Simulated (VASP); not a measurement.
Crystal: Mg2TeS.

```xyz
8
Lattice="-3.2366 3.2366 4.6195 3.2366 -3.2366 4.6195 3.2366 3.2366 -4.6195" Properties=species:S:1:pos:R:3 pbc="T T T"
Mg    0.0000    3.2366    4.3984
Mg    0.0000    0.0000    2.0887
Mg    0.0000    0.0000    7.1504
Mg    0.0000    3.2366    0.2211
Te    0.0000    3.2366    2.3098
Te    0.0000    0.0000    0.0000
S     3.2366    0.0000    2.3098
S     0.0000    0.0000    4.6195
```

The cell was built by a generator and needn't be a form met in nature.

```yaml
Program: VASP 6.6.1
Task: relaxation of cell and atoms
Functional: PBE
Potentials_or_basis: VASP PAW PBE potentials, release 64 (Mg, Te, S)
Cutoff: 520 eV
k_mesh: 3 × 3 × 3
Occupations: gaussian, width 0.15 eV
Spin: no spin polarisation
```

At the start: pressure 19.0 GPa; volume 24.20 Å³/atom.

Q: How do energy, volume and symmetry change on relaxing?

A: Over 18 steps the energy falls by 1331.2 meV/atom and the volume is 22.35 Å³/atom (-7.6 %); space group I4_1/amd (No. 141, to 0.05 Å).

Step by step:
```
step  energy change (eV)  largest force (eV/Å)  pressure (GPa)  volume (Å³)
   1              0.0000               10.4324           18.96       193.57
   2             -6.7037                0.2288           -9.59       269.80
   3             -8.8438                0.5714           -7.57       229.80
   4             -8.8903                0.6420           -7.19       227.98
   5             -8.9280                1.0496           -5.38       220.68
   6             -8.9477                0.9010           -5.97       222.85
   7            -10.0218                0.6302           -3.09       196.88
   8            -10.3837                0.3605            1.06       178.69
   9            -10.3918                0.3000            2.22       175.18
  10            -10.6053                0.1314            1.80       173.57
  11            -10.6096                0.1145            1.88       173.06
  12            -10.6434                0.1120           -0.18       180.09
  13            -10.6444                0.1131           -0.19       179.46
  14            -10.6447                0.1123           -0.12       179.06
  15            -10.6447                0.1125           -0.02       178.71
  16            -10.6447                0.1131            0.02       178.86
  17            -10.6472                0.0861           -0.04       178.85
  18            -10.6494                0.0019            0.04       178.82
```

Final structure:
```xyz
8
Lattice="-2.8368 2.8368 5.5552 2.8368 -2.8368 5.5552 2.8368 2.8368 -5.5552" Properties=species:S:1:pos:R:3 pbc="T T T"
Mg    2.8368    0.0000    0.2482
Mg    0.0000    0.0000    3.0258
Mg    0.0000    0.0000    8.0845
Mg    2.8368    0.0000    5.3069
Te    0.0000    2.8368    2.7776
Te    0.0000    0.0000    0.0000
S     2.8368    0.0000    2.7776
S     0.0000    0.0000    5.5552
```

Caveat: the k mesh is coarse (spacing up to 0.46 Å⁻¹), so the values aren't converged.

Cost: the PBE cell relaxation behind this (8 atoms in its input) took 3.3 min of wall time on one MPI rank of Intel Xeon Platinum 8259CL (Skylake/Cascade Lake). Command: `mpirun -np 1 vasp_std > vasp.out`. The host was shared with other jobs.
